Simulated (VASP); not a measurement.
Method: HSE06 screened hybrid, VASP's PBE PAW potentials (set 64) (plane waves; VASP 6.6.1).

VASP input:

### POSCAR
```
Ga35MgN36
1
    4.8683178924    -8.4321738171     0.0000000000
    4.8683178924     8.4321738171     0.0000000000
    0.0000000000     0.0000000000    10.5562839808
Ga N Mg
35 36 1
Direct
  0.2220480256   0.1108965932   0.2499732203
  0.1108371999   0.2216843765   0.9996086096
  0.2220799658   0.1110043172   0.7498535039
  0.1107196972   0.2223732764   0.4999944588
  0.2202330707   0.4434036069   0.2503271254
  0.1107919641   0.5557158123   0.9996105491
  0.2230261951   0.4446466084   0.7507429918
  0.1106869459   0.5543716194   0.5000721051
  0.2221321460   0.7777076619   0.2501165126
  0.1110190262   0.8887564867   0.9996487041
  0.2220418082   0.7773265228   0.7498569040
  0.1108837665   0.8886659660   0.5000550873
  0.5553697868   0.1109142892   0.2502082891
  0.4440373871   0.2216226965   0.9995978026
  0.5555297069   0.1108670079   0.7502500512
  0.4447372607   0.2225506125   0.5001643057
  0.5561906128   0.4433522527   0.2503935312
  0.4442026007   0.5553810984   0.9999758996
  0.5545695193   0.4447877957   0.7508389640
  0.5562940091   0.7794359099   0.2504860940
  0.4441258962   0.8889360873   0.9996141964
  0.5545412953   0.7758731400   0.7507754781
  0.4448513347   0.8885954478   0.5002342590
  0.8887775322   0.1110112071   0.2501624700
  0.7777139597   0.2221302050   0.0003239052
  0.8885366761   0.1108425317   0.7501280928
  0.7774979438   0.2219419395   0.4998560000
  0.8886451590   0.4443549247   0.2501900865
  0.7780741455   0.5557576740   0.9996526455
  0.8884607914   0.4439899193   0.7502715621
  0.7766465198   0.5544694541   0.5002141573
  0.8887943469   0.7776938349   0.2501015930
  0.7781031404   0.8889510263   0.9996790147
  0.8885201423   0.7774137850   0.7499352429
  0.7767541524   0.8884722147   0.5001603185
  0.2220039689   0.1108793188   0.4383932848
  0.1106044929   0.2212429282   0.1876057963
  0.2219909587   0.1107992363   0.9379245884
  0.1107353044   0.2218191047   0.6884038260
  0.2126383401   0.4393892202   0.4356437024
  0.1105469016   0.5559100258   0.1876531772
  0.2212438502   0.4439188921   0.9394669592
  0.1106359962   0.5551269971   0.6884929137
  0.2219880035   0.7773650786   0.4385389746
  0.1109566653   0.8887118871   0.1882046304
  0.2220465659   0.7777155733   0.9379413395
  0.1109095142   0.8886072900   0.6882347973
  0.5551564470   0.1107496488   0.4383090798
  0.4438372576   0.2211996700   0.1876075731
  0.5557516807   0.1111139666   0.9383035248
  0.4442820105   0.2218809901   0.6885598014
  0.5596922233   0.4395767291   0.4357499145
  0.4442393439   0.5553968365   0.1890893604
  0.5557185539   0.4439260569   0.9395493326
  0.4440023218   0.5550637577   0.6948046130
  0.5597515579   0.7864815086   0.4357853827
  0.4438710891   0.8890769354   0.1875988059
  0.5557965870   0.7782841607   0.9394781318
  0.4443037737   0.8885947895   0.6886037562
  0.8885204072   0.1106772921   0.4382508936
  0.7776121471   0.2220967981   0.1886939403
  0.8886424297   0.1111166425   0.9382354500
  0.7775706884   0.2219379014   0.6881524758
  0.8885208985   0.4441956844   0.4382645294
  0.7783183366   0.5558817433   0.1876580035
  0.8885652556   0.4440481118   0.9383400355
  0.7774473847   0.5552032120   0.6886160343
  0.8884905201   0.7773865387   0.4385346483
  0.7784114111   0.8891031726   0.1876612719
  0.8889525472   0.7777519945   0.9380132794
  0.7774922268   0.8885564116   0.6885319786
  0.4439086086   0.5551269930   0.4989844617
```

File KPOINTS:
```
Automatic mesh
0
Gamma
1 1 1
0 0 0
```

INCAR:
```
SYSTEM = Ga35MgN36
PREC = Normal
ENCUT = 400
EDIFF = 1E-5
NELM = 50
ALGO = Normal
LREAL = Auto
LASPH = .TRUE.
ISMEAR = 0
SIGMA = 0.05
GGA = PE
LMAXMIX = 4
LWAVE = .FALSE.
LCHARG = .FALSE.
NELMIN = 4
ISYM = 0
NELECT = 284.0
HFSCREEN = 0.2
AEXX = 0.25
LHFCALC = .TRUE.
PRECFOCK = Fast
ISIF = 0
```

POTCAR, in this order: Ga N Mg (PBE.64 set). Program: vasp_gam. Read from the step before: WAVECAR.

Output of the run:

**OSZICAR**
```
       N       E                     dE             d eps       ncg     rms          rms(c)
DAV:   1    -0.529958670074E+03   -0.52996E+03   -0.21798E+01   369   0.123E+01    0.955E+00
DAV:   2    -0.530146742699E+03   -0.18807E+00   -0.67642E-01   450   0.143E+00    0.652E+00
DAV:   3    -0.530145953212E+03    0.78949E-03   -0.69902E-02   423   0.580E-01    0.382E+00
DAV:   4    -0.530121121036E+03    0.24832E-01   -0.18296E-02   423   0.366E-01    0.221E+00
DAV:   5    -0.530115161288E+03    0.59597E-02   -0.22410E-02   414   0.270E-01    0.122E+00
DAV:   6    -0.530111406893E+03    0.37544E-02   -0.75176E-03   495   0.243E-01    0.696E-01
DAV:   7    -0.530111471068E+03   -0.64175E-04   -0.50735E-03   405   0.120E-01    0.382E-01
DAV:   8    -0.530110703694E+03    0.76737E-03   -0.47038E-03   531   0.169E-01    0.216E-01
DAV:   9    -0.530110938491E+03   -0.23480E-03   -0.11935E-03   405   0.718E-02    0.134E-01
DAV:  10    -0.530110807115E+03    0.13138E-03   -0.27446E-03   522   0.107E-01    0.847E-02
DAV:  11    -0.530110861277E+03   -0.54162E-04   -0.40428E-04   432   0.587E-02    0.582E-02
DAV:  12    -0.530110902462E+03   -0.41186E-04   -0.14241E-03   396   0.654E-02    0.550E-02
DAV:  13    -0.530110906259E+03   -0.37968E-05   -0.38146E-04   495   0.499E-02    0.389E-02
DAV:  14    -0.530110984389E+03   -0.78130E-04   -0.75812E-04   396   0.354E-02    0.501E-02
DAV:  15    -0.530111007677E+03   -0.23288E-04   -0.46742E-04   387   0.383E-02    0.437E-02
DAV:  16    -0.530111097884E+03   -0.90208E-04   -0.61508E-04   405   0.218E-02    0.529E-02
DAV:  17    -0.530111165261E+03   -0.67377E-04   -0.63659E-04   369   0.283E-02    0.547E-02
DAV:  18    -0.530111283085E+03   -0.11782E-03   -0.76573E-04   351   0.172E-02    0.631E-02
DAV:  19    -0.530111409427E+03   -0.12634E-03   -0.95146E-04   351   0.243E-02    0.694E-02
DAV:  20    -0.530111582690E+03   -0.17326E-03   -0.11466E-03   369   0.192E-02    0.776E-02
DAV:  21    -0.530111793064E+03   -0.21037E-03   -0.14502E-03   378   0.209E-02    0.876E-02
DAV:  22    -0.530112060108E+03   -0.26704E-03   -0.17843E-03   396   0.209E-02    0.980E-02
DAV:  23    -0.530112391743E+03   -0.33164E-03   -0.22494E-03   432   0.248E-02    0.109E-01
DAV:  24    -0.530112804298E+03   -0.41255E-03   -0.27545E-03   405   0.236E-02    0.122E-01
DAV:  25    -0.530113314517E+03   -0.51022E-03   -0.34190E-03   441   0.257E-02    0.136E-01
DAV:  26    -0.530113937060E+03   -0.62254E-03   -0.41894E-03   441   0.300E-02    0.152E-01
DAV:  27    -0.530114694797E+03   -0.75774E-03   -0.51039E-03   432   0.336E-02    0.167E-01
DAV:  28    -0.530115604922E+03   -0.91013E-03   -0.61192E-03   459   0.342E-02    0.184E-01
DAV:  29    -0.530116684461E+03   -0.10795E-02   -0.72940E-03   432   0.387E-02    0.202E-01
DAV:  30    -0.530117944346E+03   -0.12599E-02   -0.85715E-03   441   0.448E-02    0.220E-01
DAV:  31    -0.530119394624E+03   -0.14503E-02   -0.98826E-03   432   0.475E-02    0.237E-01
DAV:  32    -0.530121030839E+03   -0.16362E-02   -0.11202E-02   459   0.503E-02    0.255E-01
DAV:  33    -0.530122836890E+03   -0.18061E-02   -0.12479E-02   423   0.558E-02    0.271E-01
DAV:  34    -0.530124788438E+03   -0.19515E-02   -0.13610E-02   459   0.605E-02    0.285E-01
DAV:  35    -0.530126850479E+03   -0.20620E-02   -0.14488E-02   423   0.623E-02    0.296E-01
DAV:  36    -0.530128975623E+03   -0.21251E-02   -0.15102E-02   450   0.646E-02    0.306E-01
DAV:  37    -0.530131114222E+03   -0.21386E-02   -0.15419E-02   423   0.679E-02    0.312E-01
DAV:  38    -0.530133220522E+03   -0.21063E-02   -0.15391E-02   450   0.691E-02    0.315E-01
DAV:  39    -0.530135251028E+03   -0.20305E-02   -0.15037E-02   414   0.686E-02    0.315E-01
DAV:  40    -0.530137169980E+03   -0.19190E-02   -0.14443E-02   459   0.683E-02    0.312E-01
DAV:  41    -0.530138953103E+03   -0.17831E-02   -0.13643E-02   441   0.679E-02    0.306E-01
DAV:  42    -0.530140585735E+03   -0.16326E-02   -0.12681E-02   450   0.660E-02    0.298E-01
DAV:  43    -0.530142061930E+03   -0.14762E-02   -0.11640E-02   441   0.636E-02    0.287E-01
DAV:  44    -0.530143382822E+03   -0.13209E-02   -0.10561E-02   450   0.609E-02    0.276E-01
DAV:  45    -0.530144554849E+03   -0.11720E-02   -0.94960E-03   432   0.581E-02    0.263E-01
DAV:  46    -0.530145587812E+03   -0.10330E-02   -0.84678E-03   441   0.549E-02    0.250E-01
DAV:  47    -0.530146493490E+03   -0.90568E-03   -0.75034E-03   441   0.517E-02    0.237E-01
DAV:  48    -0.530147283889E+03   -0.79040E-03   -0.66107E-03   441   0.485E-02    0.224E-01
DAV:  49    -0.530147971484E+03   -0.68759E-03   -0.58037E-03   441   0.456E-02    0.210E-01
DAV:  50    -0.530148568054E+03   -0.59657E-03   -0.50706E-03   432   0.425E-02
   1 F= -.53014857E+03 E0= -.53014856E+03  d E =-.129426E-04
```

**OUTCAR**
```
------------------------ aborting loop EDIFF was not reached (unconverged)  ----------------------------
  volume of cell :      866.68
      direct lattice vectors                 reciprocal lattice vectors
     4.868317892 -8.432173817  0.000000000     0.102704879 -0.059296690  0.000000000
     4.868317892  8.432173817  0.000000000     0.102704879  0.059296690  0.000000000
     0.000000000  0.000000000 10.556283981     0.000000000  0.000000000  0.094730305
  FREE ENERGIE OF THE ION-ELECTRON SYSTEM (eV)
  ---------------------------------------------------
  free  energy   TOTEN  =      -530.1485680536 eV

  energy  without entropy=     -530.1485551110  energy(sigma->0) =     -530.14856158

  exchange ACFDT corr.  =         0.00000000  see jH, gK, PRB 81, 115126
```
(Selected blocks of OUTCAR.)

**stdout**
```
...
DAV:  31    -0.530119394624E+03   -0.14503E-02   -0.98826E-03   432   0.475E-02    0.237E-01
DAV:  32    -0.530121030839E+03   -0.16362E-02   -0.11202E-02   459   0.503E-02    0.255E-01
DAV:  33    -0.530122836890E+03   -0.18061E-02   -0.12479E-02   423   0.558E-02    0.271E-01
DAV:  34    -0.530124788438E+03   -0.19515E-02   -0.13610E-02   459   0.605E-02    0.285E-01
DAV:  35    -0.530126850479E+03   -0.20620E-02   -0.14488E-02   423   0.623E-02    0.296E-01
DAV:  36    -0.530128975623E+03   -0.21251E-02   -0.15102E-02   450   0.646E-02    0.306E-01
DAV:  37    -0.530131114222E+03   -0.21386E-02   -0.15419E-02   423   0.679E-02    0.312E-01
DAV:  38    -0.530133220522E+03   -0.21063E-02   -0.15391E-02   450   0.691E-02    0.315E-01
DAV:  39    -0.530135251028E+03   -0.20305E-02   -0.15037E-02   414   0.686E-02    0.315E-01
DAV:  40    -0.530137169980E+03   -0.19190E-02   -0.14443E-02   459   0.683E-02    0.312E-01
DAV:  41    -0.530138953103E+03   -0.17831E-02   -0.13643E-02   441   0.679E-02    0.306E-01
DAV:  42    -0.530140585735E+03   -0.16326E-02   -0.12681E-02   450   0.660E-02    0.298E-01
DAV:  43    -0.530142061930E+03   -0.14762E-02   -0.11640E-02   441   0.636E-02    0.287E-01
DAV:  44    -0.530143382822E+03   -0.13209E-02   -0.10561E-02   450   0.609E-02    0.276E-01
DAV:  45    -0.530144554849E+03   -0.11720E-02   -0.94960E-03   432   0.581E-02    0.263E-01
DAV:  46    -0.530145587812E+03   -0.10330E-02   -0.84678E-03   441   0.549E-02    0.250E-01
DAV:  47    -0.530146493490E+03   -0.90568E-03   -0.75034E-03   441   0.517E-02    0.237E-01
DAV:  48    -0.530147283889E+03   -0.79040E-03   -0.66107E-03   441   0.485E-02    0.224E-01
DAV:  49    -0.530147971484E+03   -0.68759E-03   -0.58037E-03   441   0.456E-02    0.210E-01
DAV:  50    -0.530148568054E+03   -0.59657E-03   -0.50706E-03   432   0.425E-02

 -----------------------------------------------------------------------------
|                                                                             |
|           W    W    AA    RRRRR   N    N  II  N    N   GGGG   !!!           |
|           W    W   A  A   R    R  NN   N  II  NN   N  G    G  !!!           |
|           W    W  A    A  R    R  N N  N  II  N N  N  G       !!!           |
|           W WW W  AAAAAA  RRRRR   N  N N  II  N  N N  G  GGG   !            |
|           WW  WW  A    A  R   R   N   NN  II  N   NN  G    G                |
|           W    W  A    A  R    R  N    N  II  N    N   GGGG   !!!           |
|                                                                             |
|     The electronic self-consistency was not achieved in the given           |
|     number of steps (NELM). The forces and other quantities evaluated       |
|     might not be reliable so examine the results carefully. If you find     |
|     spurious results, we suggest increasing NELM, if you were close to      |
|     convergence or switching to a different ALGO or adjusting the           |
|     density mixing parameters otherwise.                                    |
|                                                                             |
 -----------------------------------------------------------------------------

   1 F= -.53014857E+03 E0= -.53014856E+03  d E =-.129426E-04
```

The run did not converge; its last values are not results.

The cell is charged, with a uniform compensating background. The supercell is sampled at Γ alone, which is coarse: total energies, pressure and levels can be off, energies of defects by several tenths of an eV.

The cell is a supercell with a defect, built from GaN (wurtzite): Mg_Ga, charge +3. The cell's shape comes from a PBE relaxation. The run is not spin-polarised, so no state with unpaired spins was tried.
